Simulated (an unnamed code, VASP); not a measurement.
**SrAl2Os: VASP beside the unnamed code**

```
Sr Al Os
1.0
     3.53182    0.00000    0.00000
    -1.76591    3.05865    0.00000
     0.00000    0.00000    9.59591
Sr Al Os
1 2 1
Direct
  0.33333 0.66667 0.50000
  0.00000 0.00000 0.79757
  0.00000 0.00000 0.20243
  0.33333 0.66667 0.00000
```

Alike in both runs: task relaxation of cell and atoms; functional PBE; k mesh 6 × 6 × 2; occupations gaussian, width 0.1 eV; no spin polarisation.

```csv
,VASP,unnamed code
version,VASP 6.6.1,unnamed code
potentials or method,"VASP PAW PBE potentials, release 64 (Sr_sv, Al, Os)","scalar-relativistic, plane waves, PAW"
plane-wave cutoff (eV),600,420
valence electrons in the cell,24,32
```

The unnamed code gave:

```
gap on the k mesh at the Fermi level, each at its own relaxed structure (eV) : none
relaxed volume (Å³/atom)                                                     : 20.86
relaxed cell length with the largest relative difference (Å)                 : 3.268
energy change over the relaxation (meV/atom)                                 : -297
```

**Question.** Which values does VASP return?

**Answer.** gap on the k mesh at the Fermi level, each at its own relaxed structure (eV): none; relaxed volume (Å³/atom): 20.99; relaxed cell length with the largest relative difference (Å): 3.283; energy change over the relaxation (meV/atom): -297.

A gap of «none» marks a metal or a gap that the smearing closes. The two sets of potentials don't hold the same shells in valence.

Caveats: the volume moved by over 15 % (VASP). The runs have no spin-orbit coupling, so splittings on Os are missing.

Cost of the runs:

|  | VASP | unnamed code |
| --- | --- | --- |
| wall time | not given | 20 s |
| run on | 1 core | 1 thread |
| processor | Intel Xeon 6975P-C (Granite Rapids) | Arm Neoverse V1 |
| launch command | `mpirun -np 1 vasp_std > vasp.out` | `dft run input.yaml --threads 1 --pin off --max-ram 2048MiB --backend cpu --events-out ev --progress --plain --runs-dir out` |

Each run was timed once on a host shared with other jobs, which can slow it. The unnamed code's time covers its whole relaxation, of 6 steps. The unnamed code was a development build.
